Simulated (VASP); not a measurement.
Level of theory: PBEsol GGA, VASP's PBE PAW potentials (set 64) (plane waves; VASP).

The input files of a VASP run:

### KPOINTS
```
Automatic mesh
0
Gamma
3 3 3
0 0 0
```

POSCAR:
```
NbTl3Se4
1.0
 -3.9787550000   3.9787550000   3.9787550000
  3.9787550000  -3.9787550000   3.9787550000
  3.9787550000   3.9787550000  -3.9787550000
Nb Tl Se
1 3 4
Cartesian
  0.0000000000   0.0000000000   0.0000000000
  0.0000000000   0.0000000000   3.9787550000
  3.9787550000   0.0000000000   0.0000000000
  0.0000000000   3.9787550000   0.0000000000
  2.5849971235   2.5849971235   2.5849971235
 -1.3937578765   1.3937578765   1.3937578765
  1.3937578765   1.3937578765  -1.3937578765
  1.3937578765  -1.3937578765   1.3937578765
```

### INCAR
```
ALGO = Normal
EDIFF = 1E-6
EDIFFG = -0.01
ENCUT = 300
GGA = PS
IBRION = 2
ISIF = 3
ISMEAR = 0
LASPH = .TRUE.
LCHARG = .FALSE.
LMAXMIX = 4
LREAL = .FALSE.
LWAVE = .FALSE.
NELM = 100
NSW = 50
PREC = Accurate
SIGMA = 0.01
SYSTEM = NbTl3Se4
```

POTCAR, in this order: Nb_sv Tl_d Se (PBE.64 set). Program: vasp_std.

The resulting files:

**OSZICAR**
```
...
DAV:   1     0.359560492696E+03    0.35956E+03   -0.27751E+04   400   0.988E+02
DAV:   2    -0.906832020198E+01   -0.36863E+03   -0.35634E+03   435   0.268E+02
DAV:   3    -0.388884475146E+02   -0.29820E+02   -0.29457E+02   472   0.727E+01
DAV:   4    -0.406001681225E+02   -0.17117E+01   -0.17053E+01   568   0.144E+01
DAV:   5    -0.406208157374E+02   -0.20648E-01   -0.20638E-01   494   0.153E+00    0.105E+01
DAV:   6    -0.389340437203E+02    0.16868E+01   -0.10836E+01   531   0.119E+01    0.616E+00
DAV:   7    -0.383998424752E+02    0.53420E+00   -0.42402E+00   512   0.722E+00    0.397E+00
DAV:   8    -0.383054450920E+02    0.94397E-01   -0.48899E-01   446   0.278E+00    0.123E+00
DAV:   9    -0.383092596832E+02   -0.38146E-02   -0.58116E-02   488   0.947E-01    0.414E-01
DAV:  10    -0.383082731765E+02    0.98651E-03   -0.59954E-03   496   0.350E-01    0.149E-01
DAV:  11    -0.383083863277E+02   -0.11315E-03   -0.88066E-04   488   0.135E-01    0.342E-02
DAV:  12    -0.383083913605E+02   -0.50329E-05   -0.48429E-05   504   0.260E-02    0.231E-02
DAV:  13    -0.383083890357E+02    0.23248E-05   -0.23023E-05   464   0.257E-02    0.765E-03
DAV:  14    -0.383083897711E+02   -0.73545E-06   -0.26440E-06   344   0.886E-03
   1 F= -.38308390E+02 E0= -.38308390E+02  d E =-.383084E+02
       N       E                     dE             d eps       ncg     rms          rms(c)
DAV:   1    -0.404228730003E+02   -0.21145E+01   -0.46441E+01   428   0.419E+01    0.879E+00
DAV:   2    -0.386762624810E+02    0.17466E+01   -0.50896E+00   444   0.131E+01    0.317E+00
DAV:   3    -0.383894313112E+02    0.28683E+00   -0.10567E+00   433   0.483E+00    0.184E+00
DAV:   4    -0.383519197670E+02    0.37512E-01   -0.23328E-01   576   0.250E+00    0.135E+00
DAV:   5    -0.383565970736E+02   -0.46773E-02   -0.18952E-02   478   0.497E-01    0.712E-01
DAV:   6    -0.383595771220E+02   -0.29800E-02   -0.15475E-02   576   0.422E-01    0.172E-01
DAV:   7    -0.383596506882E+02   -0.73566E-04   -0.74938E-04   430   0.132E-01    0.809E-02
DAV:   8    -0.383596430011E+02    0.76871E-05   -0.82936E-05   446   0.542E-02    0.131E-02
DAV:   9    -0.383596398097E+02    0.31914E-05   -0.77260E-06   470   0.144E-02    0.395E-03
DAV:  10    -0.383596398040E+02    0.57316E-08   -0.10413E-06   249   0.492E-03
   2 F= -.38359640E+02 E0= -.38359640E+02  d E =-.512500E-01
       N       E                     dE             d eps       ncg     rms          rms(c)
DAV:   1    -0.385426346671E+02   -0.18299E+00   -0.39456E+00   428   0.124E+01    0.260E+00
DAV:   2    -0.384027191607E+02    0.13992E+00   -0.44460E-01   446   0.393E+00    0.960E-01
DAV:   3    -0.383761046260E+02    0.26615E-01   -0.94816E-02   446   0.145E+00    0.640E-01
DAV:   4    -0.383703479014E+02    0.57567E-02   -0.28019E-02   568   0.856E-01    0.437E-01
DAV:   5    -0.383706889108E+02   -0.34101E-03   -0.21994E-03   473   0.160E-01    0.211E-01
DAV:   6    -0.383708349748E+02   -0.14606E-03   -0.15083E-03   560   0.134E-01    0.521E-02
DAV:   7    -0.383708326832E+02    0.22916E-05   -0.10641E-04   435   0.505E-02    0.202E-02
DAV:   8    -0.383708299556E+02    0.27276E-05   -0.88488E-06   414   0.157E-02    0.696E-03
DAV:   9    -0.383708295684E+02    0.38717E-06   -0.11144E-06   268   0.535E-03
   3 F= -.38370830E+02 E0= -.38370830E+02  d E =-.624398E-01
       N       E                     dE             d eps       ncg     rms          rms(c)
DAV:   1    -0.385439524913E+02   -0.17312E+00   -0.42633E+00   412   0.116E+01    0.219E+00
DAV:   2    -0.384270308610E+02    0.11692E+00   -0.46048E-01   467   0.387E+00    0.948E-01
DAV:   3    -0.384041447300E+02    0.22886E-01   -0.80120E-02   459   0.130E+00    0.553E-01
DAV:   4    -0.383984675966E+02    0.56771E-02   -0.26394E-02   536   0.858E-01    0.384E-01
DAV:   5    -0.383988697133E+02   -0.40212E-03   -0.42943E-03   473   0.171E-01    0.173E-01
DAV:   6    -0.383990502161E+02   -0.18050E-03   -0.83184E-04   544   0.117E-01    0.492E-02
DAV:   7    -0.383990596202E+02   -0.94041E-05   -0.85879E-05   523   0.396E-02    0.122E-02
DAV:   8    -0.383990585166E+02    0.11036E-05   -0.93661E-06   414   0.156E-02    0.268E-03
DAV:   9    -0.383990582299E+02    0.28674E-06   -0.81688E-07   236   0.449E-03
   4 F= -.38399058E+02 E0= -.38399058E+02  d E =-.282287E-01
       N       E                     dE             d eps       ncg     rms          rms(c)
DAV:   1    -0.395759337666E+02   -0.11769E+01   -0.34008E+01   412   0.329E+01    0.620E+00
DAV:   2    -0.386274317637E+02    0.94850E+00   -0.36704E+00   446   0.109E+01    0.261E+00
DAV:   3    -0.384603596727E+02    0.16707E+00   -0.70039E-01   465   0.375E+00    0.157E+00
DAV:   4    -0.384130256408E+02    0.47334E-01   -0.23316E-01   560   0.253E+00    0.109E+00
DAV:   5    -0.384151393310E+02   -0.21137E-02   -0.24352E-02   476   0.491E-01    0.504E-01
DAV:   6    -0.384165629016E+02   -0.14236E-02   -0.82645E-03   555   0.343E-01    0.149E-01
DAV:   7    -0.384166595749E+02   -0.96673E-04   -0.45253E-04   462   0.885E-02    0.523E-02
DAV:   8    -0.384166492022E+02    0.10373E-04   -0.51556E-05   499   0.372E-02    0.674E-03
DAV:   9    -0.384166483866E+02    0.81560E-06   -0.45855E-06   411   0.928E-03
   5 F= -.38416648E+02 E0= -.38416648E+02  d E =-.458188E-01
       N       E                     dE             d eps       ncg     rms          rms(c)
DAV:   1    -0.385301771847E+02   -0.11353E+00   -0.32028E+00   412   0.102E+01    0.193E+00
DAV:   2    -0.384463273865E+02    0.83850E-01   -0.39181E-01   472   0.351E+00    0.877E-01
DAV:   3    -0.384260813574E+02    0.20246E-01   -0.69385E-02   472   0.120E+00    0.515E-01
DAV:   4    -0.384206801239E+02    0.54012E-02   -0.22385E-02   520   0.811E-01    0.352E-01
DAV:   5    -0.384209530660E+02   -0.27294E-03   -0.41530E-03   465   0.163E-01    0.155E-01
DAV:   6    -0.384210315466E+02   -0.78481E-04   -0.69555E-04   518   0.119E-01    0.533E-02
DAV:   7    -0.384210260464E+02    0.55003E-05   -0.14884E-04   542   0.501E-02    0.122E-02
DAV:   8    -0.384210250234E+02    0.10230E-05   -0.13903E-05   444   0.189E-02    0.419E-03
DAV:   9    -0.384210252178E+02   -0.19448E-06   -0.13664E-06   260   0.625E-03
   6 F= -.38421025E+02 E0= -.38421025E+02  d E =-.501956E-01
       N       E                     dE             d eps       ncg     rms          rms(c)
DAV:   1    -0.384406558040E+02   -0.19631E-01   -0.46484E-01   428   0.424E+00    0.884E-01
DAV:   2    -0.384244945019E+02    0.16161E-01   -0.50839E-02   436   0.132E+00    0.327E-01
DAV:   3    -0.384214985841E+02    0.29959E-02   -0.11828E-02   446   0.499E-01    0.225E-01
DAV:   4    -0.384207217825E+02    0.77680E-03   -0.36354E-03   568   0.307E-01    0.149E-01
DAV:   5    -0.384207576091E+02   -0.35827E-04   -0.30098E-04   476   0.593E-02    0.726E-02
DAV:   6    -0.384207692096E+02   -0.11600E-04   -0.16845E-04   558   0.446E-02    0.182E-02
DAV:   7    -0.384207683791E+02    0.83046E-06   -0.13557E-05   438   0.182E-02    0.656E-03
DAV:   8    -0.384207679188E+02    0.46034E-06   -0.10528E-06   231   0.555E-03
   7 F= -.38420768E+02 E0= -.38420768E+02  d E =0.257299E-03
       N       E                     dE             d eps       ncg     rms          rms(c)
DAV:   1    -0.384280784497E+02   -0.73101E-02   -0.15879E-01   420   0.248E+00    0.515E-01
DAV:   2    -0.384225044866E+02    0.55740E-02   -0.17107E-02   436   0.766E-01    0.190E-01
DAV:   3    -0.384214974826E+02    0.10070E-02   -0.39061E-03   446   0.289E-01    0.128E-01
DAV:   4    -0.384212621107E+02    0.23537E-03   -0.11748E-03   568   0.173E-01    0.855E-02
DAV:   5    -0.384212842687E+02   -0.22158E-04   -0.93256E-05   468   0.337E-02    0.423E-02
DAV:   6    -0.384212992057E+02   -0.14937E-04   -0.57560E-05   568   0.259E-02    0.106E-02
DAV:   7    -0.384213001985E+02   -0.99274E-06   -0.40254E-06   369   0.102E-02
   8 F= -.38421300E+02 E0= -.38421300E+02  d E =-.274981E-03
```

**OUTCAR**
```
------------------------ aborting loop because EDIFF is reached ----------------------------------------
  FORCE on cell =-STRESS in cart. coord.  units (eV):
  Direction    XX          YY          ZZ          XY          YZ          ZX
  --------------------------------------------------------------------------------------
  Total       -0.0011818     -0.0011818     -0.0011818      0.0000000     -0.0000000      0.0000000
  in kB       -0.0081382     -0.0081382     -0.0081382      0.0000000     -0.0000000      0.0000000
  external PRESSURE =      -0.0081382 kB  Pullay stress =       0.0000000 kB
  volume of cell :      232.67
      direct lattice vectors                 reciprocal lattice vectors
    -3.874575757  3.874575757  3.874575757     0.000000000  0.129046386  0.129046386
     3.874575757 -3.874575757  3.874575757     0.129046386  0.000000000  0.129046386
     3.874575757  3.874575757 -3.874575757     0.129046386  0.129046386  0.000000000
 POSITION                                       TOTAL-FORCE (eV/Angst)
 -----------------------------------------------------------------------------------
      0.00000      0.00000      0.00000         0.000000     -0.000000     -0.000000
      0.00000      0.00000      3.87458         0.000000     -0.000000     -0.000000
      3.87458      0.00000      0.00000         0.000000     -0.000000     -0.000000
      0.00000      3.87458      0.00000         0.000000     -0.000000     -0.000000
      2.48910      2.48910      2.48910        -0.001703     -0.001703     -0.001703
     -1.38548      1.38548      1.38548        -0.001703      0.001703      0.001703
      1.38548      1.38548     -1.38548         0.001703      0.001703     -0.001703
      1.38548     -1.38548      1.38548         0.001703     -0.001703      0.001703
 -----------------------------------------------------------------------------------
    total drift:                               -0.000007     -0.000007     -0.000010
  FREE ENERGIE OF THE ION-ELECTRON SYSTEM (eV)
  ---------------------------------------------------
  free  energy   TOTEN  =       -38.4213001985 eV

  energy  without entropy=      -38.4213001985  energy(sigma->0) =      -38.42130020

 reached required accuracy - stopping structural energy minimisation
```
(Selected blocks of OUTCAR.)

File CONTCAR:
```
NbTl3Se4
   1.00000000000000
    -3.8745757567351062    3.8745757567351062    3.8745757567351062
     3.8745757567351062   -3.8745757567351062    3.8745757567351062
     3.8745757567351062    3.8745757567351062   -3.8745757567351062
  Nb              Tl              Se
     1     3     4
Direct
     0.0000000000000000    0.0000000000000000    0.0000000000000000
     0.5000000000000000    0.5000000000000000    0.0000000000000000
     0.0000000000000000    0.5000000000000000    0.5000000000000000
     0.5000000000000000    0.0000000000000000    0.5000000000000000
     0.6424186327976777    0.6424186327976777    0.6424186327976777
     0.3575813672023223    0.0000000000000000    0.0000000000000000
     0.0000000000000000    0.0000000000000000    0.3575813672023223
     0.0000000000000000    0.3575813672023223    0.0000000000000000
```

At this cut-off the stress carries a Pulay error, which pulls relaxed volumes low. Energy and stress use the plane-wave basis of the starting cell.

The structure comes from a computed database's NbTl3Se4 entry (I-43m); how it stands against other phases isn't given here. This run relaxes it. Symmetry was kept, so distortions that lower it aren't found. The run is one of a series of settings (EDIFFG = -0.01, IBRION = 2, ISIF = 3, NSW = 50 against the base run), some of them coarse on purpose.
